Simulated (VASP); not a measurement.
Input for VASP

File KPOINTS:
```
Regular mesh
0
G
7 7 7
0 0 0
```

File POSCAR:
```
CaS
1
    0.0000000000     2.8450000000     2.8450000000
    2.8450000000     0.0000000000     2.8450000000
    2.8450000000     2.8450000000     0.0000000000
Ca S
1 1
Direct
  0.0000000000   0.0000000000   0.0000000000
  0.5000000000   0.5000000000   0.5000000000
```

**INCAR**
```
SYSTEM = CaS
PREC = Accurate
ENCUT = 520
EDIFF = 1E-6
NELM = 100
ALGO = Normal
LREAL = .FALSE.
LASPH = .TRUE.
ISMEAR = 0
SIGMA = 0.05
METAGGA = R2SCAN
LMIXTAU = .TRUE.
LWAVE = .FALSE.
LCHARG = .FALSE.
IBRION = 2
ISIF = 3
NSW = 60
EDIFFG = -0.01
```

POTCAR, in this order: Ca_sv S (PBE.64 set). Program: vasp_std.

Translate this r2SCAN calculation to the unnamed code.

One equivalent input (not run):
Unnamed-code input:
```yaml
crystal:
  lattice:
    - [0.0000000, 2.8450000, 2.8450000]
    - [2.8450000, 0.0000000, 2.8450000]
    - [2.8450000, 2.8450000, 0.0000000]
  atoms:
    - { symbol: Ca, position: [0.0000000, 0.0000000, 0.0000000] }
    - { symbol: S, position: [0.5000000, 0.5000000, 0.5000000] }
kpoints:
  mp_grid: { grid: [7, 7, 7] }
hamiltonian:
  xc: r2scan
  pseudopotentials: { kind: paw }
scf:
  occupations: { method: gaussian, width: 0.05 }
  max_iter: 100
relax:
  max_steps: 60
  f_tol: 0.01
  cell: {}
output: { forces: true, stress: true, eigenvalues: true }
```
The two are equivalent in intent, not identical: each code has its own PAW files, so the cut-off isn't converted (ENCUT is set for VASP's; basis.ecutwfc is left out, and the unnamed code then takes the one that its files recommend); the unnamed code stops its SCF on the density residual and VASP on the energy change (EDIFF).

The compound is CaS in the rock salt structure. This run relaxes it. Symmetry was kept, so distortions that lower it aren't found.
